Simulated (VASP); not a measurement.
Here is the system:

```xyz
2
Lattice="3.8890 0.0000 0.0000 0.0000 3.8890 0.0000 0.0000 0.0000 3.8890" Properties=species:S:1:pos:R:3 pbc="T T T"
Tl     0.0000     0.0000     0.0000
Br     1.9445     1.9445     1.9445
```

These are AM05 GGA, VASP's PBE PAW potentials (set 64) (plane waves; VASP 6.6.1) values and carry that method's errors. Numerical set-up: 520 eV cut-off, 7×7×7 Γ-centred mesh, Gaussian smearing of 0.050 eV, potentials Tl_d Br.

### Question
Give the stress tensor in GPa (positive for a compressed cell).

### Answer

```
1.52  0.00  0.00
0.00  1.52  0.00
0.00  0.00  1.52
```
The pressure is its mean diagonal, 1.52 GPa.

The compound is TlBr in the CsCl type structure. This cell is one point of a volume scan, at 0.94 of the reference volume.
